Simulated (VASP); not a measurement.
Energy against volume of EuS (rock salt). Calculation: PBE0 hybrid, VASP's PBE PAW potentials (set 64) (plane waves; VASP). Run with 520 eV cut-off, 6×6×6 Γ-centred mesh, Gaussian smearing of 0.050 eV, potentials Eu_2 S.

The 4f electrons are frozen in the core of the lanthanide potential, so 4f levels, which can set the real gap, and their magnetism are missing.

```
V (Å³/atom)  E (eV/atom)
-----------  -----------
23.078          -6.30783
23.839          -6.32682
24.600          -6.33466
25.361          -6.33304
```

Problem. Fit these four points and predict the energy of the run at 26.121 Å³/atom.

Solution. A cubic in V^(−2/3), the third-order Birch-Murnaghan form, passes through the four points with V0 = 24.84 Å³/atom and B0 = 62 GPa, and gives -6.3234 eV/atom there. The run gave -6.3234 eV/atom, +0.0 meV/atom from the fit; all five points give B0 = 62 GPa.

The compound is EuS in the rock salt structure. It was relaxed first, which changed the volume by -7 %. The cell's shape comes from a PBE relaxation.
